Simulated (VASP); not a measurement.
All values below come from PBE GGA, VASP's PBE PAW potentials (set 64) (plane waves; VASP).

A VASP calculation is set up with these files.

**INCAR**
```
LASPH  =  .TRUE.
LWAVE  =  .FALSE.
ENCUT  =  520
ISIF  =  3
PREC  =  Accurate
LMAXMIX  =  6
SYSTEM  =  EuO
LREAL  =  .FALSE.
ISMEAR  =  0   ! Gaussian
GGA  =  PE
SIGMA  =  0.05   ! width (eV)
EDIFF  =  1E-6
EDIFFG  =  -0.01   ! ionic stop
ALGO  =  Normal
IBRION  =  2
LCHARG  =  .FALSE.
NSW  =  60
NELM  =  100
```

KPOINTS:
```
Automatic mesh
0
Gamma
8 8 8
0 0 0
```

POSCAR:
```
EuO
1
    0.0000000000     2.4888842370     2.4888842370
    2.4888842370    -0.0000000000     2.4888842370
    2.4888842370     2.4888842370     0.0000000000
Eu O
1 1
Direct
  0.0000000000   0.0000000000   0.0000000000
  0.5000000000   0.5000000000   0.5000000000
```

POTCAR, in this order: Eu_2 O (PBE.64 set). Program: vasp_std.

Q: What will the output report for the number of irreducible k-points (NKPTS), largest plane-wave count, number of space-group operations, FFT grid (NGX, NGY, NGZ)?

A: 
```yaml
number of irreducible k-points (NKPTS): 29
largest_plane_wave_count: 869
number_of_space_group_operations: 48
FFT grid (NGX, NGY, NGZ): 28 × 28 × 28
```

The compound is EuO in the rock salt structure. It was relaxed first, which changed the volume by -9 %. The start is the result of an earlier pass. The 4f electrons are frozen in the core of the lanthanide potential, so 4f levels, which can set the real gap, and their magnetism are missing.
